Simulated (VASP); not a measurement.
## TiTe (relaxed from the wurtzite structure, space group P6_3mc): computed properties

Level of theory: PBEsol GGA, VASP's PBE PAW potentials (set 64) (plane waves; VASP).

```yaml
space_group: P6_3mc (186)
cell: a = 3.526 Å, b = 3.526 Å, c = 8.925 Å, α = 90.00°, β = 90.00°, γ = 120.00°
volume_per_atom: 24.02 Å³/atom
band gap (over mesh and band path): none (metal, semimetal or under 0.01 eV)
density: 6.06 g/cm³
```

```yaml
crystal:
  lattice:
    - [3.52582, 0.00000, 0.00000]
    - [-1.76291, 3.05345, 0.00000]
    - [0.00000, 0.00000, 8.92476]
  atoms:
    - { symbol: Ti, position: [0.33333, 0.66667, 0.03644] }
    - { symbol: Ti, position: [0.66667, 0.33333, 0.53644] }
    - { symbol: Te, position: [0.33333, 0.66667, 0.33856] }
    - { symbol: Te, position: [0.66667, 0.33333, 0.83856] }
```

Unless said otherwise, spin-orbit coupling is left out, though it shifts the bands of the heavy elements here.

The structure was generated: TiTe was put into the wurtzite type (P6_3mc), which need not be its known phase. It was relaxed first, which changed the volume by -41 %. The cell ended far from the shape of ideal wurtzite. Symmetry was kept, so distortions that lower it aren't found. No magnetic moments were set, so a magnetic state, which could have another volume and other bands, isn't ruled out.
